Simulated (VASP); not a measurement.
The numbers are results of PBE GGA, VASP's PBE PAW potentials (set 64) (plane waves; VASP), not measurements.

VASP input:

### KPOINTS
```
Regular mesh
0
G
 4 4 4
```

**INCAR**
```
! general
SYSTEM  = ZnCu2SnSe4
PREC    = Accurate
ENCUT   = 300   ! plane-wave cut-off (eV)
LREAL   = .False.   ! projection in real space or not
LASPH   = .True.   ! aspherical one-centre terms

! electronic loop
EDIFF   = 1E-6   ! SCF stop (eV)
NELM    = 100   ! most electronic steps
ALGO    = Normal   ! blocked Davidson
LMAXMIX = 4

! smearing
ISMEAR  = 1
SIGMA   = 0.272   ! width (eV)

! functional
GGA     = PE   ! PBE

! ions
ISIF    = 2   ! forces and stress, cell fixed

! output
LWAVE   = .False.
LCHARG  = .False.
```

**POSCAR**
```
ZnCu2SnSe4
1.0
 -2.9289200000   2.9289200000   5.8259270000
  2.9289200000  -2.9289200000   5.8259270000
  2.9289200000   2.9289200000  -5.8259270000
Zn Cu Sn Se
1 2 1 4
Direct
  0.7500000000   0.2500000000   0.5000000000
  0.2500000000   0.7500000000   0.5000000000
  0.0000000000   0.0000000000   0.0000000000
  0.5000000000   0.5000000000   0.0000000000
  0.6297500000   0.6365300000   0.5262400000
  0.3634700000   0.8897100000   0.9932200000
  0.1102900000   0.1035100000   0.4737600000
  0.8964900000   0.3702500000   0.0067800000
```

POTCAR, in this order: Zn Cu Sn_d Se (PBE.64 set). Program: vasp_std.

Output

**OUTCAR**
```
 ion  position               nearest neighbor table
   1  0.750  0.250  0.500-   6 2.52   5 2.52   7 2.52   8 2.52
   2  0.250  0.750  0.500-   8 2.48   6 2.48   7 2.48   5 2.48
   3  0.000  0.000  0.000-   7 2.48   8 2.48   5 2.48   6 2.48
   4  0.500  0.500  0.000-   5 2.65   6 2.65   8 2.65   7 2.65
   5  0.630  0.637  0.526-   2 2.48   3 2.48   1 2.52   4 2.65
   6  0.363  0.890  0.993-   2 2.48   3 2.48   1 2.52   4 2.65
   7  0.110  0.104  0.474-   2 2.48   3 2.48   1 2.52   4 2.65
   8  0.896  0.370  0.007-   2 2.48   3 2.48   1 2.52   4 2.65
  LATTYP: Found a body centered tetragonal cell.
 ALAT       =     5.8578400000
 C/A-ratio  =     1.9891041749
 Subroutine PRICEL returns:
 Original cell was already a primitive cell.
 Subroutine GETGRP returns: Found  4 space group operations
The static configuration has the point symmetry S_4 .
The dynamic configuration has the point symmetry S_4 .
 Subroutine INISYM returns: Found  4 space group operations
 Subroutine IBZKPT returns following result:
 Found     14 irreducible k-points:

 Following reciprocal coordinates:
            Coordinates               Weight
  0.000000  0.000000  0.000000      1.000000
  0.250000  0.000000  0.000000      8.000000
  0.500000  0.000000  0.000000      4.000000
  0.250000  0.250000  0.000000      8.000000
  0.500000  0.250000 -0.000000      8.000000
  0.500000 -0.250000 -0.250000      8.000000
 -0.250000  0.250000  0.000000      4.000000
  0.500000  0.500000  0.000000      2.000000
  0.250000  0.250000  0.250000      2.000000
 -0.250000  0.250000  0.250000      4.000000
  0.500000  0.500000  0.250000      4.000000
 -0.250000  0.500000  0.250000      8.000000
 -0.250000 -0.250000  0.250000      2.000000
  0.500000  0.500000  0.500000      1.000000
   k-points           NKPTS =     14   k-points in BZ     NKDIM =     14   number of bands    NBANDS=     43
   number of dos      NEDOS =    301   number of ions     NIONS =      8
   total plane-waves  NPLWV =  64000
...
```

OSZICAR:
```
       N       E                     dE             d eps       ncg     rms          rms(c)
DAV:   1     0.561635613420E+03    0.56164E+03   -0.23261E+04  1212   0.132E+03
DAV:   2     0.528373812360E+02   -0.50880E+03   -0.49612E+03  1223   0.375E+02
DAV:   3    -0.265755458890E+02   -0.79413E+02   -0.77876E+02  1582   0.163E+02
DAV:   4    -0.311270776615E+02   -0.45515E+01   -0.44951E+01  1504   0.394E+01
DAV:   5    -0.313079505802E+02   -0.18087E+00   -0.18051E+00  1680   0.850E+00    0.121E+01
DAV:   6    -0.317258631399E+02   -0.41791E+00   -0.35681E+01  1826   0.873E+01    0.987E+00
DAV:   7    -0.294497791384E+02    0.22761E+01   -0.84097E+00  1544   0.657E+01    0.463E+00
DAV:   8    -0.296456419328E+02   -0.19586E+00   -0.46101E+00  1880   0.263E+01    0.346E+00
DAV:   9    -0.295352491148E+02    0.11039E+00   -0.14808E+00  1690   0.193E+01    0.944E-01
DAV:  10    -0.295236870665E+02    0.11562E-01   -0.13057E-01  1720   0.721E+00    0.246E-01
DAV:  11    -0.295250634364E+02   -0.13764E-02   -0.16783E-02  1848   0.228E+00    0.226E-01
DAV:  12    -0.295253200671E+02   -0.25663E-03   -0.40885E-03  1832   0.132E+00    0.794E-02
DAV:  13    -0.295253858232E+02   -0.65756E-04   -0.91428E-04  1773   0.373E-01    0.181E-02
DAV:  14    -0.295254028841E+02   -0.17061E-04   -0.10100E-04  1728   0.104E-01    0.141E-02
DAV:  15    -0.295254097610E+02   -0.68769E-05   -0.31313E-05  1752   0.802E-02    0.390E-03
DAV:  16    -0.295254101619E+02   -0.40090E-06   -0.30284E-06  1152   0.282E-02
   1 F= -.29525410E+02 E0= -.29532978E+02  d E =0.227043E-01
```

### OUTCAR
```
------------------------ aborting loop because EDIFF is reached ----------------------------------------
  FORCE on cell =-STRESS in cart. coord.  units (eV):
  Direction    XX          YY          ZZ          XY          YZ          ZX
  --------------------------------------------------------------------------------------
  Total       -3.1182943     -3.1182943     -2.9315238     -0.0000001      0.0000000     -0.0000000
  in kB      -24.9912305    -24.9912305    -23.4943783     -0.0000011      0.0000000     -0.0000000
  external PRESSURE =     -24.4922797 kB  Pullay stress =       0.0000000 kB
  volume of cell :      199.91
      direct lattice vectors                 reciprocal lattice vectors
    -2.928920000  2.928920000  5.825927000     0.000000000  0.170711388  0.085823252
     2.928920000 -2.928920000  5.825927000     0.170711388  0.000000000  0.085823252
     2.928920000  2.928920000 -5.825927000     0.170711388  0.170711388  0.000000000
 POSITION                                       TOTAL-FORCE (eV/Angst)
 -----------------------------------------------------------------------------------
     -0.00000      2.92892      2.91296         0.000000     -0.000000     -0.000000
      2.92892     -0.00000      2.91296        -0.000000      0.000000     -0.000000
      0.00000      0.00000      0.00000         0.000000      0.000000     -0.000000
      0.00000      0.00000      5.82593        -0.000000     -0.000000     -0.000000
      1.56117      1.52146      4.31142         0.049810     -0.041419      0.009152
      4.45038      1.36775      1.51451        -0.041419     -0.049810     -0.009152
      1.36775      1.40746     -1.51451        -0.049810      0.041419      0.009152
     -1.52146      1.56117      7.34043         0.041419      0.049810     -0.009152
 -----------------------------------------------------------------------------------
    total drift:                                0.000140      0.000139      0.000098
  FREE ENERGIE OF THE ION-ELECTRON SYSTEM (eV)
  ---------------------------------------------------
  free  energy   TOTEN  =       -29.5254101619 eV

  energy  without entropy=      -29.5481144766  energy(sigma->0) =      -29.53297827
```
(Selected blocks of OUTCAR.)

At this cut-off the stress carries a Pulay error, which pulls relaxed volumes low.

The structure comes from a computed database's ZnCu2SnSe4 entry (kesterite order), with the cell scaled from the entry's size and not relaxed at this level, so the stress is not that of the equilibrium crystal. Methfessel-Paxton smearing this wide is meant for metals; on this semiconductor, whose gap PBE all but closes, it leaves partly filled bands. The k-mesh is coarse (spacing up to 0.38 per Å, 2π included), so the numbers may not be converged in it.
